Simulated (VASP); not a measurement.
A convergence study with VASP on BAs (zinc blende): one setting is varied, all else stays as given below, so the limit is that of these other settings.

```xyz
2
Lattice="0.0000 2.3900 2.3900 2.3900 0.0000 2.3900 2.3900 2.3900 0.0000" Properties=species:S:1:pos:R:3 pbc="T T T"
B      0.0000     0.0000     0.0000
As     1.1950     1.1950     1.1950
```

Computed with PBEsol GGA, VASP's PBE PAW potentials (set 64) (plane waves; VASP 6.6.1). The tightest run used: 700 eV cut-off, 19×19×19 Γ-centred mesh, tetrahedra with Blöchl corrections, potentials B As.

Gaps are read on the run's mesh, which can miss a band edge.

```tsv
setting	E (eV/atom)	pressure (GPa)	gap on the mesh (eV)	irreducible k-points
3×3×3 mesh	-5.7755	2.15	1.135	4
4×4×4 mesh	-6.0106	0.40	1.294	8
5×5×5 mesh	-6.0736	-0.04	1.070	10
6×6×6 mesh	-6.0929	-0.16	1.182	16
7×7×7 mesh	-6.0993	-0.19	1.095	20
```

Problem. These are the cheaper rows. Estimate the results at 19×19×19 mesh, and how far the last row shown lies from them.

Solution. 
| quantity | tightest run | last row shown is off by |
|---|---|---|
| E (eV/atom) | -6.1029 | 0.0036 |
| pressure (GPa) | -0.20 | 0.01 |
| gap on the mesh (eV) | 1.088 | 0.007 |

The compound is BAs in the zinc blende structure. The cell was not relaxed at this level.
